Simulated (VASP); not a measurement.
All values below come from PBE GGA, VASP's PBE PAW potentials (set 64) (plane waves; VASP 6.6.1).

The input files of a VASP run:

### KPOINTS
```
Regular mesh
0
gamma
  1 1 1
```

POSCAR:
```
Cd31CuTe31
1
   13.2498873591     0.0000000000     0.0000000000
    0.0000000000    13.2498873591    -0.0000000000
   -0.0000000000    -0.0000000000    13.2498873591
Cd Te Cu
31 31 1
Direct
  0.5000000000   0.0000000000   0.0000000000
  0.7500000000   0.2500000000   0.0000000000
  0.7500000000   0.0000000000   0.2500000000
  0.0000000000   0.0000000000   0.0000000000
  0.2500000000   0.2500000000   0.0000000000
  0.5000000000   0.5000000000   0.0000000000
  0.7500000000   0.7500000000   0.0000000000
  0.2500000000   0.0000000000   0.2500000000
  0.4979670000   0.2527590000   0.2523420000
  0.7474000000   0.4984260000   0.2505180000
  0.5000000000   0.0000000000   0.5000000000
  0.7498140000   0.2500250000   0.4991630000
  0.7500000000   0.0000000000   0.7500000000
  0.0000000000   0.5000000000   0.0000000000
  0.2500000000   0.7500000000   0.0000000000
  0.0000000000   0.2500000000   0.2500000000
  0.2500000000   0.5000000000   0.2500000000
  0.5000000000   0.7500000000   0.2500000000
  0.0000000000   0.0000000000   0.5000000000
  0.2500000000   0.2500000000   0.5000000000
  0.7500000000   0.7500000000   0.5000000000
  0.2500000000   0.0000000000   0.7500000000
  0.5000000000   0.2500000000   0.7500000000
  0.7500000000   0.5000000000   0.7500000000
  0.0000000000   0.7500000000   0.2500000000
  0.0000000000   0.5000000000   0.5000000000
  0.2500000000   0.7500000000   0.5000000000
  0.0000000000   0.2500000000   0.7500000000
  0.2500000000   0.5000000000   0.7500000000
  0.5000000000   0.7500000000   0.7500000000
  0.0000000000   0.7500000000   0.7500000000
  0.6250000000   0.1250000000   0.1250000000
  0.8750000000   0.3750000000   0.1250000000
  0.8750000000   0.1250000000   0.3750000000
  0.1250000000   0.1250000000   0.1250000000
  0.3750000000   0.3750000000   0.1250000000
  0.6250000000   0.6250000000   0.1250000000
  0.8750000000   0.8750000000   0.1250000000
  0.3750000000   0.1250000000   0.3750000000
  0.8750000000   0.6250000000   0.3750000000
  0.6250000000   0.1250000000   0.6250000000
  0.8750000000   0.3750000000   0.6250000000
  0.8750000000   0.1250000000   0.8750000000
  0.1250000000   0.6250000000   0.1250000000
  0.3750000000   0.8750000000   0.1250000000
  0.1250000000   0.3750000000   0.3750000000
  0.3750000000   0.6250000000   0.3750000000
  0.6250000000   0.8750000000   0.3750000000
  0.1250000000   0.1250000000   0.6250000000
  0.3750000000   0.3750000000   0.6250000000
  0.6250000000   0.6250000000   0.6250000000
  0.8750000000   0.8750000000   0.6250000000
  0.3750000000   0.1250000000   0.8750000000
  0.6250000000   0.3750000000   0.8750000000
  0.8750000000   0.6250000000   0.8750000000
  0.1250000000   0.8750000000   0.3750000000
  0.1250000000   0.6250000000   0.6250000000
  0.3750000000   0.8750000000   0.6250000000
  0.1250000000   0.3750000000   0.8750000000
  0.3750000000   0.6250000000   0.8750000000
  0.6250000000   0.8750000000   0.8750000000
  0.1250000000   0.8750000000   0.8750000000
  0.5011640000   0.5012030000   0.5015750000
```

INCAR:
```
SYSTEM = Cd31CuTe31
PREC = Normal
ENCUT = 400
EDIFF = 1E-5
NELM = 100
ALGO = Fast
LREAL = Auto
LASPH = .TRUE.
ISMEAR = 0
SIGMA = 0.05
GGA = PE
LMAXMIX = 4
LWAVE = .TRUE.
LCHARG = .FALSE.
NELMIN = 4
ISYM = 0
NELECT = 570.0
ISPIN = 2
NUPDOWN = 2
MAGMOM = 63*0.0317
LORBIT = 10
IBRION = 2
ISIF = 2
NSW = 70
EDIFFG = -0.03
```

POTCAR, in this order: Cd Te Cu (PBE.64 set). Program: vasp_gam.

The cell is charged, with a uniform compensating background. NUPDOWN holds it in a triplet, whose highest filled spin-up level ends above the lowest empty spin-down one, so the energy is that of a forced spin state and probably not of the ground state. The supercell is sampled at Γ alone, which is coarse: total energies, pressure and levels can be off, energies of defects by several tenths of an eV.

Problem. Estimate the energy per atom (σ→0).

Solution. 
```
Quantity                       Result
---------------------  --------------
energy per atom (σ→0)  -2.321 eV/atom
```

File OSZICAR:
```
...
DAV:   1    -0.146198936432E+03    0.39314E-02   -0.89832E+00  1392   0.426E+00    0.385E-01
RMM:   2    -0.146203548023E+03   -0.46116E-02   -0.52063E-02  1553   0.437E-01    0.105E-01
RMM:   3    -0.146204476587E+03   -0.92856E-03   -0.10592E-02  1804   0.201E-01    0.117E-01
RMM:   4    -0.146204500052E+03   -0.23465E-04   -0.14633E-03  1502   0.756E-02    0.103E-01
RMM:   5    -0.146204444329E+03    0.55724E-04   -0.26974E-04  1394   0.296E-02    0.564E-02
RMM:   6    -0.146204454190E+03   -0.98612E-05   -0.22094E-04  1412   0.277E-02    0.291E-02
RMM:   7    -0.146204449631E+03    0.45592E-05   -0.17098E-05   847   0.128E-02
  24 F= -.14620445E+03 E0= -.14620445E+03  d E =-.158176E-02  mag=     2.0000
```

The cell is a supercell with a defect, built from CdTe (zinc blende): Cu_Cd-vac_Te, charge -1.
